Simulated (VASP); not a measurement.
# CrB (Fm-3m) in VASP: further runs, part 2 of 2

VASP 6.6.1.

### 4 Relaxation of cell and atoms, PBE, collinear spin, ferromagnetic start

This run uses another cell than the first one, of 9.50 Å³/atom.

File INCAR:

```
PREC = Accurate ; ENCUT = 500
EDIFF = 1E-7 ; ISMEAR = 0
SIGMA = 0.1 ; LREAL = F
LASPH = T ; NELM = 200
ALGO = Normal ; ISIF = 3
LWAVE = F ; LCHARG = F
ISPIN = 2 ; MAGMOM = 3 0
LORBIT = 11 ; LMAXMIX = 4
GGA = PE ; IBRION = 2
NSW = 90 ; EDIFFG = -0.04
GGA_COMPAT = F ; NELMIN = 4
```

File KPOINTS:

```
Automatic mesh
0
Gamma
  8 8 8
```

File POSCAR:

```
CrB
1.0
    0.0000000000      2.1175734000      2.1175734000
    2.1175734000      0.0000000000      2.1175734000
    2.1175734000      2.1175734000      0.0000000000
Cr B
1 1
Direct
    0.5000000000      0.5000000000      0.5000000000
    0.0000000000      0.0000000000      0.0000000000
```

Potentials or basis: VASP PAW PBE potentials, release 64 (Cr_pv, B).

Run with:

```console
$ cat potpaw_PBE.64/Cr_pv/POTCAR potpaw_PBE.64/B/POTCAR > POTCAR
$ mpirun -np 1 vasp_std > vasp.out
```

OUTCAR:

```text
PREC = Accurate
   ENCUT = 500
   EDIFF = 1E-7
   ISMEAR = 0
   LREAL = F
   LASPH = T
   NELM = 200
   ISIF = 3
   ISPIN = 2
   LORBIT = 11
   GGA = PE
   IBRION = 2
   NSW = 90
   EDIFFG = -0.04
   NELMIN = 4

 ion  position               nearest neighbor table
   1  0.500  0.500  0.500-   2 2.12   2 2.12   2 2.12   2 2.12   2 2.12   2 2.12
   2  0.000  0.000  0.000-   1 2.12   1 2.12   1 2.12   1 2.12   1 2.12   1 2.12

  LATTYP: Found a face centered cubic cell.
 ALAT       =     4.2351468000

  Lattice vectors:

 A1 = (   0.0000000000,   2.1175734000,   2.1175734000)
 A2 = (   2.1175734000,   0.0000000000,   2.1175734000)
 A3 = (   2.1175734000,   2.1175734000,   0.0000000000)

Analysis of symmetry for initial positions (statically):
=====================================================================
 Subroutine PRICEL returns:
 Original cell was already a primitive cell.

 Routine SETGRP: Setting up the symmetry group for a
 face centered cubic supercell.

 Subroutine GETGRP returns: Found 48 space group operations
 (whereof 48 operations were pure point group operations)
 out of a pool of 48 trial point group operations.

The static configuration has the point symmetry O_h .

Analysis of symmetry for dynamics (positions and initial velocities):
=====================================================================
 Subroutine PRICEL returns:
 Original cell was already a primitive cell.

 Routine SETGRP: Setting up the symmetry group for a
 face centered cubic supercell.

 Subroutine GETGRP returns: Found 48 space group operations
 (whereof 48 operations were pure point group operations)
 out of a pool of 48 trial point group operations.

The dynamic configuration has the point symmetry O_h .

Analysis of structural, dynamic, and magnetic symmetry:
=====================================================================
 Subroutine PRICEL returns:
 Original cell was already a primitive cell.

 Routine SETGRP: Setting up the symmetry group for a
 face centered cubic supercell.

 Subroutine GETGRP returns: Found 48 space group operations
 (whereof 48 operations were pure point group operations)
 out of a pool of 48 trial point group operations.

The overall configuration has the point symmetry O_h .

 Subroutine INISYM returns: Found 48 space group operations
 (whereof 48 operations are pure point group operations),
 and found     1 'primitive' translations

----------------------------------------------------------------------------------------

                                     Primitive cell

  volume of cell :      18.9909

  direct lattice vectors                    reciprocal lattice vectors
     0.000000000  2.117573400  2.117573400    -0.236119324  0.236119324  0.236119324
     2.117573400  0.000000000  2.117573400     0.236119324 -0.236119324  0.236119324
     2.117573400  2.117573400  0.000000000     0.236119324  0.236119324 -0.236119324

  length of vectors
     2.994701022  2.994701022  2.994701022     0.408970666  0.408970666  0.408970666

  position of ions in fractional coordinates (direct lattice)
     0.500000000  0.500000000  0.500000000
     0.000000000  0.000000000  0.000000000

  ion indices of the primitive-cell ions
   primitive index   ion index
                 1           1
[... 75 lines left out ...]
   EDIFFG = -.4E-01   stopping-criterion for IOM
   NSW    =     90    number of steps for IOM
   IBRION =      2    ionic relax: 0-MD 1-quasi-New 2-CG
   NFREE  =      1    steps in history (QN), initial steepest desc. (CG)
   ISIF   =      3    stress and relaxation
   ISYM   =      2    0-nonsym 1-usesym 2-fastsym
   POTIM  = 0.5000    time-step for ionic-motion
   TEBEG  =    0.0;   TEEND  =   0.0 temperature during run
   PSTRESS=    0.0 pullay stress
   NELECT =      15.0000    total number of electrons
   NUPDOWN=      -1.0000    fix difference up-down
   EMIN   =  10.00;   EMAX   =-10.00  energy-range for DOS
   EFERMI =   0.00;   METHOD = LEGACY
   ISMEAR =     0;   SIGMA  =   0.10  broadening in eV -4-tet -1-fermi 0-gaus
   EFERMI_NEDOS =   21; number of points for ismear=-14 and -15
   IALGO  =     38    algorithm
   IMIX   =      4    mixing-type and parameters
     AMIX     =   0.40;   BMIX     =  1.00
     AMIX_MAG =   1.60;   BMIX_MAG =  1.00
  volume/ion in A,a.u.               =       9.50        64.08
  Fermi-wavevector in a.u.,A,eV,Ry     =   1.513294  2.859712 31.158160  2.290060
  Thomas-Fermi vector in A             =   2.623105
   LORBIT       =     11    0 simple, 1 ext, 2 COOP (PROOUT), +10 PAW based schemes
   GGA     = PE    functional components
   LHFCALC =     F    Hartree Fock is set to
   AEXX    =    0.0000 exact exchange contribution
   IVDW    =     0    specifies the selected vdW correction
   LEPSILON=     F    determine dielectric tensor
   LRPA    =     F    only Hartree local field effects (RPA)
 conjugate gradient relaxation of ions
 spin polarized calculation
 Gauss-broadening in eV      SIGMA  =   0.10
  energy-cutoff  :      500.00
  volume of cell :       18.99
 maximum number of plane-waves:       531
 NGX is ok and might be reduce to    24
   NGX = 11   NGY = 11   NGZ = 11

--------------------------------------- Ionic step        1  -------------------------------------------

 number of electron      14.9999994 magnetization      -0.1374687

 number of electron      14.9999992 magnetization       0.0009711

 Free energy of the ion-electron system (eV)
  ---------------------------------------------------
  ext. energy  EPLUGINS =         0.00000000
  ---------------------------------------------------
  free energy    TOTEN  =       -16.32094724 eV

  energy without entropy =      -16.31237043  energy(sigma->0) =      -16.31665884

------------------------ aborting loop because EDIFF is reached ----------------------------------------

  FORCE on cell =-STRESS in cart. coord.  units (eV):
  Direction    XX          YY          ZZ          XY          YZ          ZX
  --------------------------------------------------------------------------------------
  -------------------------------------------------------------------------------------
  Total       -1.5152100     -1.5152100     -1.5152100     -0.0000000      0.0000000      0.0000000
  in kB     -127.8315317   -127.8315317   -127.8315317     -0.0000000      0.0000000      0.0000000
  external PRESSURE =    -127.8315317 kB  Pullay stress =       0.0000000 kB
[... 23 lines left out ...]
--------------------------------------- Ionic step        2  -------------------------------------------

 number of electron      15.0000002 magnetization      -0.0000170

 E-fermi :  10.6254     XC(G=0): -13.5181

 val. band max:       10.5616035691   @ k =  -0.2500   0.2500   0.0000
 cond. band min:      10.6640413127   @ k =   0.5000   0.3750   0.1250
 fundamental gap:      0.1024377436
 Fermi energy:        10.6253539406

 spin component 1

 k-point     1 :       0.0000    0.0000    0.0000
  band No.  band energies     occupation
      1     -32.6197      1.00000
      2     -32.6197      1.00000
      3     -32.6197      1.00000
      4      -1.5414      1.00000
      5       9.2270      1.00000
      6       9.2270      1.00000
      7       9.2270      1.00000
      8      10.0705      1.00000
      9      10.0705      1.00000
     10      15.0022      0.00000
     11      15.0022      0.00000
     12      15.0022      0.00000
[... 792 lines left out ...]
--------------------------------------- Ionic step        3  -------------------------------------------

 number of electron      15.0000003 magnetization      -0.0000021

 Free energy of the ion-electron system (eV)
  ---------------------------------------------------
  ext. energy  EPLUGINS =         0.00000000
  ---------------------------------------------------
  free energy    TOTEN  =       -16.36333772 eV

  energy without entropy =      -16.35517736  energy(sigma->0) =      -16.35925754

 E-fermi :   9.8670     XC(G=0): -13.2140

 val. band max:        9.8133828653   @ k =  -0.2500   0.2500   0.0000
 cond. band min:       9.9050332868   @ k =   0.5000   0.3750   0.1250
 fundamental gap:      0.0916504216
 Fermi energy:         9.8669585419

 spin component 1

 k-point     1 :       0.0000    0.0000    0.0000
  band No.  band energies     occupation
      1     -33.3959      1.00000
      2     -33.3959      1.00000
      3     -33.3959      1.00000
      4      -1.9447      1.00000
      5       8.5891      1.00000
      6       8.5891      1.00000
      7       8.5891      1.00000
      8       9.3479      1.00000
      9       9.3479      1.00000
     10      14.0962      0.00000
     11      14.0962      0.00000
     12      14.0962      0.00000
[... 786 lines left out ...]
  FREE ENERGIE OF THE ION-ELECTRON SYSTEM (eV)
  ---------------------------------------------------
  free  energy   TOTEN  =       -16.3633377196 eV

  energy  without entropy=      -16.3551773616  energy(sigma->0) =      -16.35925754

 reached required accuracy - stopping structural energy minimisation

 total charge

# of ion       s       p       d       tot
------------------------------------------
    1        0.344   6.420   4.397  11.161
    2        0.780   1.157   0.000   1.936
--------------------------------------------------
tot          1.123   7.577   4.397  13.097

 magnetization (x)

# of ion       s       p       d       tot
------------------------------------------
    1        0.000  -0.000  -0.000  -0.000
    2        0.000   0.000   0.000   0.000
--------------------------------------------------
tot          0.000   0.000  -0.000  -0.000
```

OSZICAR:

```text
N       E                     dE             d eps       ncg     rms          rms(c)
DAV:   1     0.101272903398E+03    0.10127E+03   -0.92434E+03  1508   0.133E+03
DAV:   2    -0.176490660454E+02   -0.11892E+03   -0.11303E+03  1563   0.327E+02
[... 38 lines left out ...]
DAV:   4    -0.163641751018E+02    0.13242E-01   -0.55611E-02  1508   0.198E+00    0.265E-01
DAV:   5    -0.163634144243E+02    0.76068E-03   -0.51686E-04  1558   0.266E-01    0.118E-01
DAV:   6    -0.163633374809E+02    0.76943E-04   -0.20309E-04  1588   0.179E-01    0.189E-02
DAV:   7    -0.163633372862E+02    0.19468E-06   -0.72326E-06  1568   0.294E-02    0.544E-03
DAV:   8    -0.163633377525E+02   -0.46630E-06   -0.50928E-07  1718   0.775E-03    0.121E-03
DAV:   9    -0.163633377196E+02    0.32915E-07   -0.20564E-08   764   0.152E-03
   3 F= -.16363338E+02 E0= -.16359258E+02  d E =-.423905E-01  mag=    -0.0000
```

Wall time 51 s (1 thread of Intel Xeon 8481C, shared host); peak memory 0.15 GiB.

What came out:

* Free energy: -16.3633 eV
* Relaxed volume: 8.99 Å³/atom
* Relaxed cell: a = 2.941 Å, b = 2.941 Å, c = 2.941 Å, α = 60.00°, β = 60.00°, γ = 60.00°
* Space group after relaxing (to 0.1 Å): Fm-3m (No. 225)
* Energy gained by relaxing: 21.2 meV/atom
* Ionic steps: 3
* Pressure after relaxing: -0.1 GPa
* Net moment: 0.00 μB per cell
* Valence electrons inside the program's atomic spheres: Cr 11.16; B 1.94

The path:
```
step  energy change (eV)  largest force (eV/Å)  pressure (GPa)  volume (Å³)
   1              0.0000                0.0000          -12.78        18.99
   2              0.0065                0.0000           16.57        16.98
   3             -0.0424                0.0000           -0.14        17.99
```

Final structure:
```yaml
crystal:
  lattice:
    - [0.00000, 2.07956, 2.07956]
    - [2.07956, 0.00000, 2.07956]
    - [2.07956, 2.07956, 0.00000]
  atoms:
    - { symbol: Cr, position: [0.50000, 0.50000, 0.50000] }
    - { symbol: B, position: [0.00000, 0.00000, 0.00000] }
```

Caveat: the moments typed at the start vanished in this run.

### 5 Single point, PBE

File INCAR:

```
SYSTEM = CrB
  PREC = Accurate
  ENCUT = 500
  EDIFF = 1E-6
  ISMEAR = 0
  SIGMA = 0.2
  LREAL = .FALSE.
  LASPH = .TRUE.
  NELM = 120
  ALGO = Normal
  ISIF = 2
  LWAVE = .FALSE.
  LCHARG = .FALSE.
  GGA = PE
  NBANDS = 23
  GGA_COMPAT = .FALSE.
```

File KPOINTS:

```
Automatic mesh
0
G
  12 12 12
  0 0 0
```

File POSCAR:

```
CrB
1.0
   -2.0797135959      0.0000000000     -2.0797135959
   -2.0797135959     -2.0797135959      0.0000000000
   -4.1594271918      2.0797135959      2.0797135959
Cr B
2 2
Direct
    0.2500000000      0.2500000000      0.2500000000
    0.7500000000      0.7500000000      0.7500000000
    0.0000000000      0.0000000000      0.0000000000
    0.5000000000      0.5000000000      0.5000000000
```

Run with:

```console
$ cat potpaw_PBE.64/Cr_pv/POTCAR potpaw_PBE.64/B/POTCAR > POTCAR
$ mpirun -np 1 vasp_std > vasp.out
```

Wall time 2 min (1 thread of Intel Xeon 8481C, shared host); peak memory 0.26 GiB.

The run converged. Its results:

```
Free energy            : -32.7459 eV
Pressure               : -0.1 GPa
Band gap on the k mesh : zero (bands 15 and 16 overlap by 1.38 eV)
```

Levels at points of the mesh, in eV from the Fermi level:
```
           k point  band 13  band 14  band 15  band 16  band 17  band 18
(0.00, 0.00, 0.00)    -1.28    -1.28    -0.53    -0.53     0.58     0.58
(0.50, 0.00, 0.00)    -2.34    -2.34     0.34     0.34     0.74     0.74
(0.50, 0.50, 0.00)    -3.26     0.29     0.58     0.58     1.02     1.02
(0.00, 0.00, 0.50)    -2.37    -2.37    -0.34    -0.34    -0.34    -0.34
```

Caveat: the run has no spin polarisation.

The gap in the log of VASP goes by the Fermi energy; the results here count the filled bands.